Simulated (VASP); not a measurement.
# Li2S in VASP: a series of runs

Li2S is run at these levels: r2SCAN; tasks: single point.

All numbers are computed with VASP 6.6.1; they aren't measurements. Logs are shortened: lines on timing, memory, paths and dates and some standing lists are left out, and cuts for length are marked.

## (1) The cell of the first run

Symmetry: R-3m, No. 166, trigonal system. The conventional cell has a = 4.038 Å, b = 4.038 Å, c = 9.843 Å, α = 90.00°, β = 90.00°, γ = 120.00°. Li (site symmetry 3m) has 4 S at 2.46 to 2.47 Å and 6 Li at 2.85 Å within 3.3 Å. S (site symmetry -3m) has 8 Li at 2.46 to 2.47 Å within 3.3 Å.

## (2) Single point, r2SCAN

POSCAR

```
Li2S
1.0
    4.0380000000      0.0000000000      0.0000000000
   -2.0190000000      3.4970105805      0.0000000000
    0.0000000000      0.0000000000      9.8431786556
Li S
6 3
Direct
    0.0000000000      0.0000000000      0.0002173341
    0.6666666667      0.3333333333      0.1664493326
    0.3333333333      0.6666666667      0.3335506674
    0.0000000000      0.0000000000      0.4997826659
    0.6666666667      0.3333333333      0.6668840008
    0.3333333333      0.6666666667      0.8331159992
    0.3333333333      0.6666666667      0.0833333333
    0.6666666667      0.3333333333      0.4166666667
    0.0000000000      0.0000000000      0.7500000000
```

INCAR.step1

```
ALGO = Normal
EDIFF = 1E-4
ENCUT = 520
GGA = PE
ISMEAR = 0
LASPH = T
LCHARG = F
LREAL = F
LWAVE = T
NBANDS = 28
NELM = 100
PREC = Accurate
SIGMA = 0.01
```

INCAR.step2

```
ALGO = Normal
EDIFF = 1E-6
ENCUT = 520
ISIF = 2
ISMEAR = 0
ISTART = 1
LASPH = T
LCHARG = F
LMIXTAU = T
LREAL = F
LWAVE = F
METAGGA = R2SCAN
NBANDS = 28
NELM = 100
PREC = Accurate
SIGMA = 0.01
```

KPOINTS

```
k-points
0
Gamma
  6 6 4
```

Potentials or basis: VASP PAW PBE potentials, release 64 (Li_sv, S).

Command:

```bash
$ cat potpaw_PBE.64/Li_sv/POTCAR potpaw_PBE.64/S/POTCAR > POTCAR
$ cp INCAR.step1 INCAR
$ mpirun -np 1 vasp_std > vasp.out
$ cp INCAR.step2 INCAR
$ mpirun -np 1 vasp_std > vasp.out
```

OUTCAR:

```text
EDIFF = 1E-6
   ENCUT = 520
   ISIF = 2
   ISMEAR = 0
   ISTART = 1
   LASPH = T
   LREAL = F
   METAGGA = R2SCAN
   NELM = 100
   PREC = Accurate

 ion  position               nearest neighbor table
   1  0.000  0.000  0.000-   9 2.46   7 2.47   7 2.47   7 2.47
   2  0.667  0.333  0.166-   8 2.46   7 2.47   7 2.47   7 2.47
   3  0.333  0.667  0.334-   7 2.46   8 2.47   8 2.47   8 2.47
   4  0.000  0.000  0.500-   9 2.46   8 2.47   8 2.47   8 2.47
   5  0.667  0.333  0.667-   8 2.46   9 2.47   9 2.47   9 2.47
   6  0.333  0.667  0.833-   7 2.46   9 2.47   9 2.47   9 2.47
   7  0.333  0.667  0.083-   3 2.46   6 2.46   1 2.47   2 2.47   1 2.47   2 2.47   1 2.47   2 2.47

   8  0.667  0.333  0.417-   2 2.46   5 2.46   4 2.47   3 2.47   4 2.47   3 2.47   4 2.47   3 2.47

   9  0.000  0.000  0.750-   1 2.46   4 2.46   5 2.47   6 2.47   5 2.47   6 2.47   5 2.47   6 2.47

  LATTYP: Found a hexagonal cell.
 ALAT       =     4.0380000000
 C/A-ratio  =     2.4376371113

  Lattice vectors:

 A1 = (   4.0380000000,   0.0000000000,   0.0000000000)
 A2 = (  -2.0190000000,   3.4970105805,   0.0000000000)
 A3 = (   0.0000000000,   0.0000000000,   9.8431786556)

Analysis of symmetry for initial positions (statically):
=====================================================================
 Subroutine PRICEL returns following result:

  LATTYP: Found a trigonal (rhomboedric) cell.
 ALAT       =     4.0249844455
 COS(alpha) =     0.4967610809

  Lattice vectors:

 A1 = (   2.0189999996,   1.1656701937,  -3.2810595525)
 A2 = (   0.0000000002,  -2.3313403871,  -3.2810595515)
 A3 = (  -2.0189999998,   1.1656701934,  -3.2810595515)

   3 primitive cells build up your supercell.

 Routine SETGRP: Setting up the symmetry group for a
 hexagonal supercell.

 Subroutine GETGRP returns: Found 12 space group operations
 (whereof  6 operations were pure point group operations)
 out of a pool of 24 trial point group operations.

The static configuration has the point symmetry C_3v.
 The point group associated with its full space group is D_3d.

Analysis of symmetry for dynamics (positions and initial velocities):
=====================================================================
 Subroutine PRICEL returns following result:

[... 122 lines left out ...]
   LREAL  =      F    real-space projection
   EDIFFG = 0.1E-04   stopping-criterion for IOM
   NSW    =      0    number of steps for IOM
   IBRION =     -1    ionic relax: 0-MD 1-quasi-New 2-CG
   NFREE  =      0    steps in history (QN), initial steepest desc. (CG)
   ISIF   =      2    stress and relaxation
   ISYM   =      2    0-nonsym 1-usesym 2-fastsym
   POTIM  = 0.5000    time-step for ionic-motion
   TEBEG  =    0.0;   TEEND  =   0.0 temperature during run
   PSTRESS=    0.0 pullay stress
   NELECT =      36.0000    total number of electrons
   NUPDOWN=      -1.0000    fix difference up-down
   EMIN   =  10.00;   EMAX   =-10.00  energy-range for DOS
   EFERMI =   0.00;   METHOD = LEGACY
   ISMEAR =     0;   SIGMA  =   0.01  broadening in eV -4-tet -1-fermi 0-gaus
   EFERMI_NEDOS =   21; number of points for ismear=-14 and -15
   IALGO  =     38    algorithm
   IMIX   =      4    mixing-type and parameters
     AMIX     =   0.40;   BMIX     =  1.00
     AMIX_MAG =   1.60;   BMIX_MAG =  1.00
  volume/ion in A,a.u.               =      15.44       104.22
  Fermi-wavevector in a.u.,A,eV,Ry     =   1.043541  1.972006 14.816438  1.088978
  Thomas-Fermi vector in A             =   2.178255
   LORBIT       =      0    0 simple, 1 ext, 2 COOP (PROOUT), +10 PAW based schemes
   METAGGA = R2SCAN    functional components
   LHFCALC =     F    Hartree Fock is set to
   AEXX    =    0.0000 exact exchange contribution
   IVDW    =     0    specifies the selected vdW correction
   LEPSILON=     F    determine dielectric tensor
   LRPA    =     F    only Hartree local field effects (RPA)
 non-spin polarized calculation
 Gauss-broadening in eV      SIGMA  =   0.01
  energy-cutoff  :      520.00
  volume of cell :      138.99
 maximum number of plane-waves:      3771
   NGX = 15   NGY = 15   NGZ = 37

 number of electron      36.0000049 magnetization

 Free energy of the ion-electron system (eV)
  ---------------------------------------------------
  ext. energy  EPLUGINS =         0.00000000
  ---------------------------------------------------
  free energy    TOTEN  =       -52.13889702 eV

  energy without entropy =      -52.13889702  energy(sigma->0) =      -52.13889702

 E-fermi :   1.2550     XC(G=0):  -8.9022

 val. band max:        1.1937656894   @ k =   0.0000   0.0000   0.0000
 cond. band min:       5.0408203182   @ k =   0.5000   0.0000   0.0000
 fundamental gap:      3.8470546288
 Fermi energy:         1.2549817983

 k-point     1 :       0.0000    0.0000    0.0000
  band No.  band energies     occupation
      1     -44.4468      2.00000
      2     -44.4361      2.00000
      3     -44.4359      2.00000
      4     -44.4156      2.00000
      5     -44.4155      2.00000
      6     -44.4060      2.00000
[... 733 lines left out ...]
     27      10.9737      0.00000
     28      11.4784      0.00000

------------------------ aborting loop because EDIFF is reached ----------------------------------------

  FORCE on cell =-STRESS in cart. coord.  units (eV):
  Direction    XX          YY          ZZ          XY          YZ          ZX
  --------------------------------------------------------------------------------------
  -------------------------------------------------------------------------------------
  Total       -0.5862030     -0.5862030     -0.2564481     -0.0000000      0.0000000      0.0000000
  in kB       -6.7570945     -6.7570945     -2.9560473     -0.0000000      0.0000000      0.0000000
  external PRESSURE =      -5.4900787 kB  Pullay stress =       0.0000000 kB

 VOLUME and BASIS-vectors are now :
 -----------------------------------------------------------------------------
  energy-cutoff  :      520.00
  volume of cell :      138.99
      direct lattice vectors                 reciprocal lattice vectors
     4.038000000  0.000000000  0.000000000     0.247647350  0.142979264  0.000000000
    -2.019000000  3.497010581  0.000000000     0.000000000  0.285958529  0.000000000
     0.000000000  0.000000000  9.843178656     0.000000000  0.000000000  0.101593198

 POSITION                                       TOTAL-FORCE (eV/Angst)
 -----------------------------------------------------------------------------------
      0.00000      0.00000      0.00214        -0.000000     -0.000000     -0.000259
      2.01900      1.16567      1.63839         0.000000     -0.000000      0.000259
     -0.00000      2.33134      3.28320        -0.000000      0.000000     -0.000259
      0.00000      0.00000      4.91945         0.000000      0.000000      0.000259
      2.01900      1.16567      6.56426        -0.000000     -0.000000     -0.000259
     -0.00000      2.33134      8.20051         0.000000      0.000000      0.000259
     -0.00000      2.33134      0.82026        -0.000000     -0.000000      0.000000
      2.01900      1.16567      4.10132        -0.000000     -0.000000      0.000000
      0.00000      0.00000      7.38238         0.000000     -0.000000      0.000000
 -----------------------------------------------------------------------------------
    total drift:                               -0.000000      0.000000     -0.000000

  FREE ENERGIE OF THE ION-ELECTRON SYSTEM (eV)
  ---------------------------------------------------
  free  energy   TOTEN  =       -52.1388970193 eV

  energy  without entropy=      -52.1388970193  energy(sigma->0) =      -52.13889702
```

OUTCAR.step1:

```text
EDIFF = 1E-4
   ENCUT = 520
   GGA = PE
   ISMEAR = 0
[... 1004 lines left out ...]
     -0.00000      2.33134      8.20051        -0.000000     -0.000000      0.001286
     -0.00000      2.33134      0.82026        -0.000000      0.000000     -0.000000
      2.01900      1.16567      4.10132        -0.000000      0.000000     -0.000000
      0.00000      0.00000      7.38238        -0.000000      0.000000     -0.000000
 -----------------------------------------------------------------------------------
    total drift:                               -0.000000      0.000000     -0.000000

  FREE ENERGIE OF THE ION-ELECTRON SYSTEM (eV)
  ---------------------------------------------------
  free  energy   TOTEN  =       -35.9872235824 eV

  energy  without entropy=      -35.9872235824  energy(sigma->0) =      -35.98722358
```

OSZICAR.step1:

```text
N       E                     dE             d eps       ncg     rms          rms(c)
DAV:   1     0.235690113390E+03    0.23569E+03   -0.14537E+04  1344   0.129E+03
DAV:   2    -0.164479734017E+01   -0.23733E+03   -0.22321E+03  1552   0.310E+02
DAV:   3    -0.326407121561E+02   -0.30996E+02   -0.30832E+02  2108   0.836E+01
DAV:   4    -0.366207764768E+02   -0.39801E+01   -0.39476E+01  2312   0.320E+01
DAV:   5    -0.368921535572E+02   -0.27138E+00   -0.27130E+00  2128   0.624E+00    0.673E+00
DAV:   6    -0.359897667795E+02    0.90239E+00   -0.17257E+00  1632   0.485E+00    0.511E+00
DAV:   7    -0.359558719638E+02    0.33895E-01   -0.72495E-01  2100   0.265E+00    0.294E+00
DAV:   8    -0.359879069744E+02   -0.32035E-01   -0.12450E-01  1704   0.156E+00    0.700E-01
DAV:   9    -0.359844894148E+02    0.34176E-02   -0.16202E-02  1872   0.460E-01    0.172E-01
DAV:  10    -0.359872119107E+02   -0.27225E-02   -0.44467E-03  1620   0.284E-01    0.132E-01
DAV:  11    -0.359872235824E+02   -0.11672E-04   -0.50048E-04  1924   0.916E-02
   1 F= -.35987224E+02 E0= -.35987224E+02  d E =-.362260-110
```

It took 4.6 min on 1 thread of Intel Xeon 6975P-C (Granite Rapids), shared host; peak memory 0.3 GiB.

Results:

```yaml
Free_energy: -52.1389 eV
Band_gap_on_the_k_mesh: 3.85 eV
```

Levels at points of the mesh, in eV from the valence-band top:
| k point | band 15 | band 16 | band 17 | band 18 | band 19 | band 20 | band 21 | band 22 |
| --- | --- | --- | --- | --- | --- | --- | --- | --- |
| (0.00, 0.00, 0.00) | -0.42 | -0.02 | -0.02 | 0.00 | 5.01 | 6.51 | 6.51 | 6.88 |
| (0.50, 0.00, 0.00) | -0.94 | -0.94 | -0.79 | -0.79 | 3.85 | 6.23 | 6.23 | 7.88 |
| (0.00, 0.00, 0.50) | -0.17 | -0.17 | -0.17 | -0.17 | 5.65 | 5.65 | 6.94 | 7.15 |
| (0.50, 0.00, 0.50) | -1.25 | -1.25 | -0.52 | -0.51 | 4.69 | 4.69 | 6.95 | 7.18 |

Caveat: the cutoff is under 1.25 times the usual one of these potentials, so pressure, stress and relaxed cells hold a basis-set (Pulay) error; the PAW data sets were made with another functional, which shifts forces and pressure a little. A k mesh can miss the band edges.

## (3) Single point, r2SCAN

This run uses another cell than the first one, of 15.52 Å³/atom.

POSCAR

```
Li2S
1.0
    4.0380000000      0.0000000000      0.0000000000
   -2.0190000000      3.4970105805      0.0000000000
    0.0000000000      0.0000000000      9.8892894821
Li S
6 3
Direct
    0.0000000000      0.0000000000      0.0000000000
    0.6666666667      0.3333333333      0.1666666667
    0.3333333333      0.6666666667      0.3333333333
    0.0000000000      0.0000000000      0.5000000000
    0.6666666667      0.3333333333      0.6666666667
    0.3333333333      0.6666666667      0.8333333333
    0.3333333333      0.6666666667      0.0833333333
    0.6666666667      0.3333333333      0.4166666667
    0.0000000000      0.0000000000      0.7500000000
```

INCAR.step1

```
ALGO = Normal ; EDIFF = 1E-4
ENCUT = 520 ; GGA = PE
ISMEAR = 0 ; LASPH = True
LCHARG = False ; LREAL = False
LWAVE = True ; NBANDS = 28
NELM = 60 ; PREC = Accurate
SIGMA = 0.01
```

INCAR.step2

```
ALGO = Normal ; EDIFF = 1E-6
ENCUT = 520 ; ISIF = 2
ISMEAR = 0 ; ISTART = 1
LASPH = True ; LCHARG = True
LELF = True ; LMIXTAU = True
LREAL = False ; LVHAR = True
LWAVE = False ; METAGGA = R2SCAN
NBANDS = 28 ; NELM = 60
PREC = Accurate ; SIGMA = 0.01
```

KPOINTS is that of step 2.

Potentials or basis: VASP PAW PBE potentials, release 64 (Li_sv, S).

Command:

```bash
$ cat potpaw_PBE.64/Li_sv/POTCAR potpaw_PBE.64/S/POTCAR > POTCAR
$ cp INCAR.step1 INCAR
$ mpirun -np 1 vasp_std > vasp.out
$ cp INCAR.step2 INCAR
$ mpirun -np 1 vasp_std > vasp.out
```

Run time: 6.7 min. Hardware: 1 thread of Intel Xeon 6975P-C (Granite Rapids), shared host; peak memory 0.3 GiB.

Results (log left out):

| Item | Value |
| --- | --- |
| Free energy | -52.1375 eV |
| Band gap on the k mesh | 3.86 eV |

Levels at points of the mesh, in eV from the valence-band top:
| k point | band 16 | band 17 | band 18 | band 19 | band 20 | band 21 |
| --- | --- | --- | --- | --- | --- | --- |
| (0.00, 0.00, 0.00) | 0.00 | 0.00 | 0.00 | 5.00 | 6.51 | 6.52 |
| (0.50, 0.00, 0.00) | -0.93 | -0.77 | -0.77 | 3.86 | 6.24 | 6.24 |
| (0.00, 0.00, 0.50) | -0.14 | -0.14 | -0.14 | 5.65 | 5.65 | 6.93 |
| (0.50, 0.00, 0.50) | -1.22 | -0.50 | -0.50 | 4.70 | 4.70 | 6.93 |

Caveat: the cutoff is under 1.25 times the usual one of these potentials, so pressure, stress and relaxed cells hold a basis-set (Pulay) error; the PAW data sets were made with another functional, which shifts forces and pressure a little. A k mesh can miss the band edges.
